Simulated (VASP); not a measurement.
# AgF (Pm-3m) in VASP: single point with PBE

Aim: the single point of AgF with PBE.

All numbers are computed with VASP 6.6.1; they aren't measurements. Logs are shortened: lines on timing, memory, paths and dates and some standing lists are left out, and cuts for length are marked.

**1. The cell of the first run**

It takes space group Pm-3m (No. 221, cubic). The conventional cell has a = 2.976 Å, b = 2.976 Å, c = 2.976 Å, α = 90.00°, β = 90.00°, γ = 90.00°. Ag (site symmetry m-3m) has 8 F at 2.58 Å and 6 Ag at 2.98 Å within 3.4 Å. Within 3.4 Å of F (site symmetry m-3m) lie 8 Ag at 2.58 Å and 6 F at 2.98 Å.

**2. Single point, PBE, non-collinear spin, zero start, spin-orbit coupling**

INCAR

```
SYSTEM = AgF
ALGO = Normal
EDIFF = 1E-6
ENCUT = 600
GGA = PE
GGA_COMPAT = .FALSE.
ISIF = 2
ISMEAR = -1
LASPH = .TRUE.
LCHARG = .FALSE.
LMAXMIX = 4
LNONCOLLINEAR = .TRUE.
LORBIT = 11
LORBMOM = .TRUE.
LREAL = .FALSE.
LSORBIT = .TRUE.
LWAVE = .FALSE.
MAGMOM = 0 0 0 0 0 0
NBANDS = 30
NELM = 200
PREC = Accurate
SIGMA = 0.02
```

KPOINTS

```
k-points
0
G
  6 6 6
  0 0 0
```

POSCAR

```
AgF
1.0
    2.9756423455      0.0000000000      0.0000000000
    0.0000000000      2.9756423455      0.0000000000
    0.0000000000      0.0000000000      2.9756423455
Ag F
1 1
Direct
    0.0000000000      0.0000000000      0.0000000000
    0.5000000000      0.5000000000      0.5000000000
```

Potentials or basis: VASP PAW PBE potentials, release 64 (Ag, F).

The run is started by

```console
cat potpaw_PBE.64/Ag/POTCAR potpaw_PBE.64/F/POTCAR > POTCAR
mpirun -np 1 vasp_ncl > vasp.out
```

OUTCAR:

```text
SYSTEM = AgF
   EDIFF = 1E-6
   ENCUT = 600
   GGA = PE
   ISIF = 2
   ISMEAR = -1
   LASPH = .TRUE.
   LNONCOLLINEAR = .TRUE.
   LORBIT = 11
   LREAL = .FALSE.
   LSORBIT = .TRUE.
   NELM = 200
   PREC = Accurate

 ion  position               nearest neighbor table
   1  0.000  0.000  0.000-   2 2.58   2 2.58   2 2.58   2 2.58   2 2.58   2 2.58   2 2.58   2 2.58

   2  0.500  0.500  0.500-   1 2.58   1 2.58   1 2.58   1 2.58   1 2.58   1 2.58   1 2.58   1 2.58

  LATTYP: Found a simple cubic cell.
 ALAT       =     2.9756423455

  Lattice vectors:

 A1 = (   2.9756423455,   0.0000000000,   0.0000000000)
 A2 = (   0.0000000000,   2.9756423455,   0.0000000000)
 A3 = (   0.0000000000,   0.0000000000,   2.9756423455)

Analysis of symmetry for initial positions (statically):
=====================================================================
 Subroutine PRICEL returns:
 Original cell was already a primitive cell.

 Routine SETGRP: Setting up the symmetry group for a
 simple cubic supercell.

 Subroutine GETGRP returns: Found 48 space group operations
 (whereof 48 operations were pure point group operations)
 out of a pool of 48 trial point group operations.

The static configuration has the point symmetry O_h .

Analysis of symmetry for dynamics (positions and initial velocities):
=====================================================================
 Subroutine PRICEL returns:
 Original cell was already a primitive cell.

 Routine SETGRP: Setting up the symmetry group for a
 simple cubic supercell.

 Subroutine GETGRP returns: Found 48 space group operations
 (whereof 48 operations were pure point group operations)
 out of a pool of 48 trial point group operations.

The dynamic configuration has the point symmetry O_h .

Analysis of structural, dynamic, and magnetic symmetry:
=====================================================================
 Subroutine PRICEL returns:
 Original cell was already a primitive cell.

 Routine SETGRP: Setting up the symmetry group for a
 simple cubic supercell.

 Subroutine GETGRP returns: Found 48 space group operations
 (whereof 48 operations were pure point group operations)
 out of a pool of 48 trial point group operations.

The overall configuration has the point symmetry O_h .

 Subroutine INISYM returns: Found 48 space group operations
 (whereof 48 operations are pure point group operations),
 and found     1 'primitive' translations

----------------------------------------------------------------------------------------

                                     Primitive cell

  volume of cell :      26.3477

  direct lattice vectors                    reciprocal lattice vectors
     2.975642345  0.000000000  0.000000000     0.336061893  0.000000000  0.000000000
     0.000000000  2.975642345  0.000000000     0.000000000  0.336061893  0.000000000
     0.000000000  0.000000000  2.975642345     0.000000000  0.000000000  0.336061893

  length of vectors
     2.975642345  2.975642345  2.975642345     0.336061893  0.336061893  0.336061893

  position of ions in fractional coordinates (direct lattice)
     0.000000000  0.000000000  0.000000000
     0.500000000  0.500000000  0.500000000

  ion indices of the primitive-cell ions
   primitive index   ion index
                 1           1
                 2           2

----------------------------------------------------------------------------------------

 KPOINTS: k-points

Automatic generation of k-mesh.
 Grid dimensions read from file:
 generate k-points for:    6    6    6

 Generating k-lattice:

  Cartesian coordinates                     Fractional coordinates (reciprocal lattice)
     0.056010316  0.000000000  0.000000000     0.166666667  0.000000000  0.000000000
     0.000000000  0.056010316  0.000000000     0.000000000  0.166666667  0.000000000
     0.000000000  0.000000000  0.056010316     0.000000000  0.000000000  0.166666667

  Length of vectors
     0.056010316  0.056010316  0.056010316

[... 90 lines left out ...]

 Free energy of the ion-electron system (eV)
  ---------------------------------------------------
  ext. energy  EPLUGINS =         0.00000000
  ---------------------------------------------------
  free energy    TOTEN  =        -6.36950975 eV

  energy without entropy =       -6.36911827  energy(sigma->0) =       -6.36931401

 E-fermi :   4.1359     XC(G=0): -11.4796

 val. band max:        4.1029184244   @ k =   0.5000   0.5000   0.5000
 cond. band min:       4.1426851651   @ k =   0.5000   0.5000   0.5000
 fundamental gap:      0.0397667407
 Fermi energy:         4.1358949910

 k-point     1 :       0.0000    0.0000    0.0000
  band No.  band energies     occupation
      1     -17.7594      1.00000
      2     -17.7594      1.00000
      3       1.1207      1.00000
      4       1.1207      1.00000
      5       1.1207      1.00000
      6       1.1207      1.00000
[... 649 lines left out ...]
     29      22.5538      0.00000
     30      22.5541      0.00000

------------------------ aborting loop because EDIFF is reached ----------------------------------------

  FORCE on cell =-STRESS in cart. coord.  units (eV):
  Direction    XX          YY          ZZ          XY          YZ          ZX
  --------------------------------------------------------------------------------------
  -------------------------------------------------------------------------------------
  Total        0.7799785      0.7799785      0.7799785     -0.0000000     -0.0000000      0.0000000
  in kB       47.4297699     47.4297699     47.4297699     -0.0000000     -0.0000000      0.0000000
  external PRESSURE =      47.4297699 kB  Pullay stress =       0.0000000 kB

 VOLUME and BASIS-vectors are now :
 -----------------------------------------------------------------------------
  energy-cutoff  :      600.00
  volume of cell :       26.35
      direct lattice vectors                 reciprocal lattice vectors
     2.975642345  0.000000000  0.000000000     0.336061893  0.000000000  0.000000000
     0.000000000  2.975642345  0.000000000     0.000000000  0.336061893  0.000000000
     0.000000000  0.000000000  2.975642345     0.000000000  0.000000000  0.336061893

 POSITION                                       TOTAL-FORCE (eV/Angst)
 -----------------------------------------------------------------------------------
      0.00000      0.00000      0.00000         0.000000      0.000000      0.000000
      1.48782      1.48782      1.48782         0.000000      0.000000      0.000000
 -----------------------------------------------------------------------------------
    total drift:                                0.000000     -0.000000     -0.000000

  FREE ENERGIE OF THE ION-ELECTRON SYSTEM (eV)
  ---------------------------------------------------
  free  energy   TOTEN  =        -6.3695097536 eV

  energy  without entropy=       -6.3691182728  energy(sigma->0) =       -6.36931401

 orbital moment (x)

 # of ion     p       d       tot
 ----------------------------------------
  1         0.000   0.000   0.000
  2         0.000   0.000   0.000
 ----------------------------------------
            0.000   0.000   0.000

 orbital moment (y)

 # of ion     p       d       tot
 ----------------------------------------
  1        -0.000  -0.000  -0.000
  2         0.000   0.000   0.000
 ----------------------------------------
           -0.000  -0.000  -0.000

 orbital moment (z)

 # of ion     p       d       tot
 ----------------------------------------
  1         0.000   0.000   0.000
  2         0.000   0.000   0.000
 ----------------------------------------
            0.000   0.000   0.000

 Spin-Orbit-Coupling matrix elements

 Ion:    1  E_soc:     -0.0399494
 l=   1
     0.0000000    -0.0008044    -0.0008044
    -0.0008044     0.0000000    -0.0008044
    -0.0008044    -0.0008044     0.0000000
 l=   2
     0.0000000    -0.0011521     0.0000000    -0.0011521    -0.0047017
    -0.0011521     0.0000000    -0.0035263    -0.0011521    -0.0011754
     0.0000000    -0.0035263     0.0000000    -0.0035263     0.0000000
    -0.0011521    -0.0011521    -0.0035263     0.0000000    -0.0011754
    -0.0047017    -0.0011754     0.0000000    -0.0011754     0.0000000
 l=   3
     0.0000000     0.0000000     0.0000000     0.0000000     0.0000000     0.0000000     0.0000000
     0.0000000     0.0000000     0.0000000     0.0000000     0.0000000     0.0000000     0.0000000
     0.0000000     0.0000000     0.0000000     0.0000000     0.0000000     0.0000000     0.0000000
     0.0000000     0.0000000     0.0000000     0.0000000     0.0000000     0.0000000     0.0000000
     0.0000000     0.0000000     0.0000000     0.0000000     0.0000000     0.0000000     0.0000000
     0.0000000     0.0000000     0.0000000     0.0000000     0.0000000     0.0000000     0.0000000
     0.0000000     0.0000000     0.0000000     0.0000000     0.0000000     0.0000000     0.0000000

 Ion:    2  E_soc:     -0.0006551
 l=   1
     0.0000000    -0.0001092    -0.0001092
    -0.0001092     0.0000000    -0.0001092
    -0.0001092    -0.0001092     0.0000000
 l=   2
     0.0000000     0.0000000     0.0000000     0.0000000     0.0000000
     0.0000000     0.0000000     0.0000000     0.0000000     0.0000000
     0.0000000     0.0000000     0.0000000     0.0000000     0.0000000
     0.0000000     0.0000000     0.0000000     0.0000000     0.0000000
     0.0000000     0.0000000     0.0000000     0.0000000     0.0000000
 l=   3
     0.0000000     0.0000000     0.0000000     0.0000000     0.0000000     0.0000000     0.0000000
     0.0000000     0.0000000     0.0000000     0.0000000     0.0000000     0.0000000     0.0000000
     0.0000000     0.0000000     0.0000000     0.0000000     0.0000000     0.0000000     0.0000000
     0.0000000     0.0000000     0.0000000     0.0000000     0.0000000     0.0000000     0.0000000
     0.0000000     0.0000000     0.0000000     0.0000000     0.0000000     0.0000000     0.0000000
     0.0000000     0.0000000     0.0000000     0.0000000     0.0000000     0.0000000     0.0000000
     0.0000000     0.0000000     0.0000000     0.0000000     0.0000000     0.0000000     0.0000000

 total charge

# of ion       s       p       d       tot
------------------------------------------
    1        0.175   0.135   9.384   9.694
    2        1.742   4.270   0.000   6.013
--------------------------------------------------
tot          1.918   4.405   9.384  15.707

 magnetization (x)

# of ion       s       p       d       tot
------------------------------------------
    1       -0.000   0.000  -0.000  -0.000
    2       -0.000   0.000   0.000   0.000
--------------------------------------------------
tot         -0.000   0.000  -0.000  -0.000

 magnetization (y)

# of ion       s       p       d       tot
------------------------------------------
    1       -0.000   0.000   0.000  -0.000
    2       -0.000   0.000   0.000   0.000
--------------------------------------------------
tot         -0.000   0.000   0.000  -0.000

 magnetization (z)

# of ion       s       p       d       tot
------------------------------------------
    1       -0.000   0.000   0.000  -0.000
    2       -0.000   0.000   0.000   0.000
--------------------------------------------------
tot         -0.000   0.000   0.000   0.000
```

Wall time 33 s (1 thread of Intel Xeon 8481C, shared host); peak memory 0.21 GiB.

What came out:

* Free energy: -6.3695 eV
* Pressure: 4.7 GPa
* Net moment: 0.00 μB per cell
* Valence electrons inside the program's atomic spheres: Ag 9.69; F 6.01

Moments on the atoms (μB; x, y, z):
```
Ag  0.00 0.00 0.00
F   0.00 0.00 0.00
```

Caveat: the cell stands under pressure; the structure was generated, so it needn't be the stable form of AgF.
